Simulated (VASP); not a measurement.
An input for the unnamed code (written as the equivalent of a VASP run, and not itself run):

Unnamed-code input:
```yaml
crystal:
  lattice:
    - [2.3291341, 1.3447258, 7.9244551]
    - [-2.3291341, 1.3447258, 7.9244551]
    - [0.0000000, -2.6894526, 7.9244551]
  atoms:
    - { symbol: Pb, position: [0.0000000, 0.0000000, 0.0000000] }
    - { symbol: I, position: [0.7450234, 0.7450234, 0.7450234] }
    - { symbol: I, position: [0.2549766, 0.2549766, 0.2549766] }
kpoints:
  mp_grid: { grid: [5, 5, 5] }
hamiltonian:
  xc: pbe
  pseudopotentials: { kind: paw }
scf:
  occupations: { method: gaussian, width: 0.05 }
  max_iter: 100
relax:
  max_steps: 60
  f_tol: 0.02
  cell: {}
output: { forces: true, stress: true, eigenvalues: true }
```

**Question.** Translate this input to VASP (INCAR, KPOINTS, POSCAR, choice of POTCAR).

**Answer.** This is not unique; one that fits is 
**KPOINTS**
```
Automatic mesh
0
Gamma
5 5 5
0 0 0
```

### POSCAR
```
PbI2
1.0
  2.3291340505   1.3447257636   7.9244550954
 -2.3291340505   1.3447257636   7.9244550954
  0.0000000000  -2.6894526138   7.9244551099
Pb I
1 2
Cartesian
  0.0000000000   0.0000000000   0.0000000000
 -0.0000000000  -0.0000008095  17.7117122737
  0.0000000000  -0.0000002771   6.0616530270
```

INCAR:
```
SYSTEM = PbI2
PREC = Accurate
ENCUT = 480
EDIFF = 1E-6
NELM = 100
ALGO = Normal
LREAL = .FALSE.
LASPH = .TRUE.
ISMEAR = 0
SIGMA = 0.05
GGA = PE
LMAXMIX = 4
LWAVE = .FALSE.
LCHARG = .FALSE.
IBRION = 2
ISIF = 3
NSW = 60
EDIFFG = -0.02
```

POTCAR, in this order: Pb I (PBE.64 set). Program: vasp_std.

What does not carry over: each code has its own PAW files, so the cut-off isn't converted (ENCUT is set for VASP's; basis.ecutwfc is left out, and the unnamed code then takes the one that its files recommend); the unnamed code stops its SCF on the density residual and VASP on the energy change (EDIFF).

The structure comes from a computed database's PbI2 entry (R-3m); how it stands against other phases isn't given here. It was relaxed first, which changed the volume by +9 %. The start is the result of an earlier pass.
